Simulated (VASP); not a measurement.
A convergence study with VASP on PtS2 (atoms displaced from the space group 164 structure): one setting is varied, all else stays as given below, so the limit is that of these other settings. The cell's lengths are 1 % over those of the tabulated start and one atom is moved, so it is off equilibrium.

```yaml
crystal:
  lattice:
    - [1.78770, -3.09639, 0.00000]
    - [1.78770, 3.09639, 0.00000]
    - [0.00000, 0.00000, 5.09040]
  atoms:
    - { symbol: Pt, position: [0.00000, 0.00000, 0.00000] }
    - { symbol: S, position: [0.33333, 0.66667, 0.23000] }
    - { symbol: S, position: [0.68362, 0.35028, 0.77000] }
```

Method: PBE GGA, VASP's PBE PAW potentials (set 64) (plane waves; VASP 6.6.1). The tightest run used: 1000 eV cut-off, 8×8×5 Γ-centred mesh, Gaussian smearing of 0.050 eV, potentials Pt S.

| setting | E (eV/atom) | pressure (GPa) | largest force (eV/Å) | plane waves |
|---|---|---|---|---|
| ENCUT = 150 | -5.0371 | -65.96 | 1.074 | 250 |
| ENCUT = 200 | -5.0711 | -6.87 | 0.805 | 376 |
| ENCUT = 250 | -5.1133 | 3.90 | 0.901 | 517 |

Task: These are the cheaper rows. Estimate the results at ENCUT = 1000, and how far the last row shown lies from them.

Result: 
| quantity | tightest run | last row shown is off by |
|---|---|---|
| E (eV/atom) | -5.1201 | 0.0068 |
| pressure (GPa) | 5.50 | -1.61 |
| largest force (eV/Å) | 0.883 | 0.018 |

Left out are rungs that failed or repeat a setting and relaxations that didn't move; long series are thinned to 24 rows.

The compound is PtS2 in the 1T layered structure. The cell was not relaxed at this level, it is distorted from the ideal structure.
